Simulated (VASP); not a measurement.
Here is the system:

```xyz
2
Lattice="0.0000 3.0773 3.0773 3.0773 0.0000 3.0773 3.0773 3.0773 0.0000" Properties=species:S:1:pos:R:3 pbc="T T T"
Sn     0.0000     0.0000     0.0000
Sn     1.5386     1.5386     1.5386
```

Method: LDA (Ceperley-Alder, Perdew-Zunger), VASP's LDA PAW potentials (set 64) (plane waves; VASP). Run with 500 eV cut-off, 8×8×8 Γ-centred mesh, Gaussian smearing of 0.050 eV, potentials Sn_d.

Energy and stress use the plane-wave basis of the starting cell.

The ions, cell shape and volume at an external pressure of 20.0 GPa are relaxed. Predict the relaxed structure.

```xyz
2
Lattice="0.0000 2.9831 2.9831 2.9831 0.0000 2.9831 2.9831 2.9831 0.0000" Properties=species:S:1:pos:R:3 pbc="T T T"
Sn     0.0000     0.0000     0.0000
Sn     1.4915     1.4915     1.4915
```
Space group Fd-3m (227), at a tolerance of 0.03 Å.

How do energy and volume change from the first to the last step?

The energy (σ→0) changes by +236.2 meV/atom and the volume by -8.9 %, in 5 ionic steps.

The compound is Sn in the diamond structure, grey tin, stable below 13 °C at ambient pressure. This run relaxes it under an external pressure of 20 GPa, where real tin takes denser structures, so the cell is hypothetical. The starting cell is already compressed, at about 10 GPa, so the volume change isn't counted from zero pressure. Symmetry was kept, so distortions that lower it aren't found.
